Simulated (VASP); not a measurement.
Data:

```xyz
2
Lattice="0.0000 3.2849 3.2849 3.2849 0.0000 3.2849 3.2849 3.2849 0.0000" Properties=species:S:1:pos:R:3 pbc="T T T"
Sn     0.0000     0.0000     0.0000
Sn     1.6424     1.6424     1.6424
```

Computed with PBE GGA with D3 dispersion (Becke-Johnson damping), VASP's PBE PAW potentials (set 64) (plane waves; VASP). Settings: no spin–orbit coupling, 520 eV cut-off, Gaussian smearing of 0.050 eV, potentials Sn_d.

### Question
Give the energies of bands 12 to 17 at the high-symmetry points, in eV from the Fermi level.

### Answer

| band | Γ | X | U | L | W |
|---|---|---|---|---|---|
| 12 | -0.91 | -7.41 | -6.94 | -6.18 | -7.35 |
| 13 | 0.07 | -2.36 | -3.22 | -1.08 | -2.91 |
| 14 | 0.07 | -2.36 | -2.02 | -1.08 | -2.91 |
| 15 | 0.07 | 0.85 | 1.10 | -0.09 | 3.30 |
| 16 | 2.14 | 0.85 | 3.29 | 3.20 | 3.30 |
| 17 | 2.14 | 7.47 | 5.59 | 3.20 | 4.01 |

It has no gap at this level: it comes out as a metal or semimetal. Spin–orbit coupling, left out here, would split the threefold level at Γ (bands 13 to 15).

The compound is Sn in the diamond structure, grey tin, stable below 13 °C. It was relaxed first.
